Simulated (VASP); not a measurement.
The system is InSbO2.

```
CELL_PARAMETERS angstrom
4.29500 0.00000 0.00000
0.00000 5.83600 0.00000
0.00000 0.00000 6.35200
ATOMIC_POSITIONS crystal
In 0.75000 0.26645 0.26622
In 0.25000 0.73355 0.26622
Sb 0.75000 0.77553 0.79786
Sb 0.25000 0.22447 0.79786
O 0.75000 0.68163 0.09351
O 0.75000 0.12269 0.84257
O 0.25000 0.31837 0.09351
O 0.25000 0.87731 0.84257
```

The cell was built by a generator and needn't be a form met in nature.

```yaml
Program: VASP 6.6.1
Task: relaxation of cell and atoms
Functional: PBE
Potentials_or_basis: VASP PAW PBE potentials, release 64 (In_d, Sb, O)
Cutoff: 520 eV
k_mesh: 6 × 4 × 4
Occupations: gaussian, width 0.03 eV
Spin: no spin polarisation
```

At the start: pressure 0.6 GPa; volume 19.90 Å³/atom.

Where does the relaxation end?

Over 34 steps the energy falls by 4.8 meV/atom and the volume is 21.35 Å³/atom (+7.3 %); space group Pma2 (No. 28, to 0.05 Å).

Step by step:
```
step  energy change (eV)  largest force (eV/Å)  pressure (GPa)  volume (Å³)
   1              0.0000                0.0953            0.57       159.22
   2             -0.0047                0.2797           -0.15       160.84
   3             -0.0047                0.2931           -0.18       160.94
   4             -0.0082                0.2457           -0.16       161.46
   5             -0.0151                0.1365           -0.08       162.91
   6             -0.0169                0.2863            0.17       165.82
   7             -0.0181                0.2253            0.10       164.64
   8             -0.0229                0.1677            0.04       165.73
   9             -0.0254                0.2851            0.00       167.73
  10             -0.0256                0.2304            0.02       167.27
  11             -0.0309                0.1477           -0.01       168.51
  12             -0.0340                0.0997           -0.07       170.54
  13             -0.0363                0.0733           -0.27       171.40
  14             -0.0363                0.0734           -0.27       171.41
  15             -0.0371                0.0450            0.14       171.02
  16             -0.0372                0.0341            0.04       171.11
  17             -0.0374                0.0284            0.00       171.18
  18             -0.0374                0.0331           -0.05       171.25
  19             -0.0374                0.0255           -0.03       171.22
  20             -0.0375                0.0221            0.02       171.20
  21             -0.0375                0.0215            0.04       171.20
  22             -0.0376                0.0150           -0.01       171.28
  23             -0.0376                0.0249           -0.05       171.36
  24             -0.0376                0.0157           -0.03       171.32
  25             -0.0377                0.0205           -0.02       171.30
  26             -0.0377                0.0329            0.00       171.28
  27             -0.0378                0.0256           -0.01       171.26
  28             -0.0378                0.0156           -0.05       171.23
  29             -0.0379                0.0122           -0.01       171.12
  30             -0.0379                0.0187            0.03       171.03
  31             -0.0379                0.0101            0.01       170.96
  32             -0.0379                0.0125            0.00       170.93
  33             -0.0380                0.0102            0.01       170.90
  34             -0.0380                0.0081            0.00       170.81
```

Final structure:
```
CELL_PARAMETERS angstrom
4.26119 0.00000 0.00000
0.00000 5.95078 0.00000
0.00000 0.00000 6.73597
ATOMIC_POSITIONS crystal
In 0.75000 0.26903 0.25939
In 0.25000 0.73097 0.25939
Sb 0.75000 0.77837 0.80907
Sb 0.25000 0.22163 0.80907
O 0.75000 0.69485 0.09031
O 0.75000 0.12074 0.84138
O 0.25000 0.30515 0.09031
O 0.25000 0.87926 0.84138
```

Time and hardware: the PBE cell relaxation behind this (8 atoms in its input) took 9.1 min (wall time) on 4 MPI ranks of AMD EPYC 9R45 (Zen 5). Launch command: `mpirun -np 4 vasp_std > vasp.out`. The host was shared with other jobs, which can slow a run.
